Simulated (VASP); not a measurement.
All values below come from HSE06 screened hybrid, VASP's PBE PAW potentials (set 64) (plane waves; VASP).

VASP input:

### INCAR
```
SYSTEM  =  In31P31
PREC  =  Normal; ENCUT  =  400; LREAL  =  Auto
LASPH  =  .TRUE.; ISYM  =  0; NELECT  =  247.0
EDIFF  =  1E-5; NELM  =  50; NELMIN  =  4
ALGO  =  Normal; LMAXMIX  =  4
ISMEAR  =  0; SIGMA  =  0.05
GGA  =  PE; LHFCALC  =  .TRUE.; AEXX  =  0.25
HFSCREEN  =  0.2; PRECFOCK  =  Fast
ISPIN  =  2; MAGMOM  =  62*0.0484; NUPDOWN  =  3
ISIF  =  0
LWAVE  =  .FALSE.; LCHARG  =  .FALSE.; LORBIT  =  10
```

**KPOINTS**
```
K-points
0
Gamma
  1 1 1
0 0 0
```

POSCAR:
```
In31P31
11.9995220
  0.9999999778   0.0000000000   0.0000000000
  0.0000000000   0.9999999778   0.0000000000
  0.0000000000   0.0000000000   0.9999999778
In P
31 31
Cartesian
  0.4994795377   0.0011038900   0.0008611439
  0.7501905672   0.2496509244   0.9982955996
  0.7503944601   0.9983405537   0.2495599954
  0.9999408841   0.9999684028   0.9995129917
  0.2514940049   0.2513296144   0.0013266638
  0.4991508558   0.5008455531   0.9992816580
  0.7486878229   0.7486348328   0.0013562704
  0.2513440061   0.0014156350   0.2514179654
  0.5081769299   0.2540542884   0.2540660043
  0.7458368667   0.4918519041   0.2541016938
  0.4991457346   0.9993262408   0.5008033237
  0.7458318507   0.2540636571   0.4917942512
  0.7485353714   0.0014017246   0.7485166858
  0.9988834267   0.5001810943   0.0008970748
  0.2498313577   0.7498739825   0.0007533086
  0.0017164800   0.2495739410   0.2494865702
  0.2535183477   0.5027500024   0.2552044177
  0.4972474300   0.7465730585   0.2549465637
  0.9990625016   0.0012328319   0.5002847146
  0.2538013096   0.2555840142   0.5028800143
  0.7449107408   0.7467621648   0.5025921426
  0.2499876837   0.0008062081   0.7497383911
  0.4970060652   0.2555847793   0.7461640744
  0.7447949221   0.5026829314   0.7465599569
  0.9986154193   0.7486974763   0.2512923497
  0.0006007402   0.5007462301   0.5006224974
  0.2519411407   0.7480465491   0.4981730812
  0.9986228255   0.2513281385   0.7484827022
  0.2519453268   0.4981768872   0.7479604700
  0.5016386578   0.7480630570   0.7481512855
  0.9993370383   0.7498790859   0.7497291942
  0.6271026020   0.1254713994   0.1254774965
  0.8743454246   0.3727873081   0.1254828049
  0.8744573431   0.1255622306   0.3727651152
  0.1264409980   0.1244082724   0.1243614113
  0.3789099141   0.3757271734   0.1287494756
  0.6242704903   0.6210846516   0.1286921331
  0.8755514964   0.8735869734   0.1244111659
  0.3788797128   0.1288016384   0.3757476194
  0.8712805855   0.6211809079   0.3756224095
  0.6241949566   0.1287934649   0.6210725992
  0.8712174135   0.3757225056   0.6210458695
  0.8753713860   0.1246373594   0.8733907182
  0.1255438621   0.6243627700   0.1263513782
  0.3752551779   0.8743615206   0.1263848871
  0.1258967562   0.3748513705   0.3747785305
  0.3810089486   0.6190913852   0.3832540825
  0.6250420945   0.8741705905   0.3747331842
  0.1257823353   0.1265934460   0.6243961241
  0.3813569316   0.3841682117   0.6186222502
  0.6168215299   0.6193108381   0.6191564113
  0.8736493318   0.8744734948   0.6245061953
  0.3753907789   0.1265490008   0.8740916062
  0.6249648281   0.3749016743   0.8740601523
  0.8735829650   0.6245778789   0.8742549653
  0.1245533262   0.8754080032   0.3750676824
  0.1254432293   0.6252840835   0.6252311898
  0.3746294567   0.8745096172   0.6253318821
  0.1246284728   0.3748910306   0.8753976142
  0.3744656092   0.6253676403   0.8745869548
  0.6249219545   0.8754724423   0.8754450108
  0.1251830527   0.8747417943   0.8745023555
```

POTCAR, in this order: In P (PBE.64 set). Program: vasp_gam. Read from the step before: WAVECAR.

The cell is charged, with a uniform compensating background. NUPDOWN holds its moment at 3 μB, a high-spin state that need not be the ground state. The supercell is sampled at Γ alone, which is coarse: total energies, pressure and levels can be off, energies of defects by several tenths of an eV.

**Question.** What does the run give for the energy per atom (σ→0) in this fixed-moment state?

**Answer.** 
* **energy per atom (σ→0)**: -4.898 eV/atom

File OSZICAR:
```
...
DAV:   5    -0.303702204219E+03    0.61474E-02   -0.54500E-03   736   0.116E-01    0.145E+00
DAV:   6    -0.303699722851E+03    0.24814E-02   -0.14787E-03   760   0.635E-02    0.775E-01
DAV:   7    -0.303698852715E+03    0.87014E-03   -0.58420E-04   712   0.414E-02    0.404E-01
DAV:   8    -0.303698558466E+03    0.29425E-03   -0.20677E-04   723   0.261E-02    0.205E-01
DAV:   9    -0.303698468602E+03    0.89864E-04   -0.93935E-05   723   0.171E-02    0.100E-01
DAV:  10    -0.303698445976E+03    0.22626E-04   -0.31756E-05   531   0.991E-03    0.502E-02
DAV:  11    -0.303698441643E+03    0.43326E-05   -0.12934E-05   443   0.656E-03
   1 F= -.30369844E+03 E0= -.30369844E+03  d E =-.103932E-08  mag=     3.0000
```

The cell is a supercell with a defect, built from InP (zinc blende): vac_In-vac_P, charge +1. The cell's shape comes from a PBE relaxation.
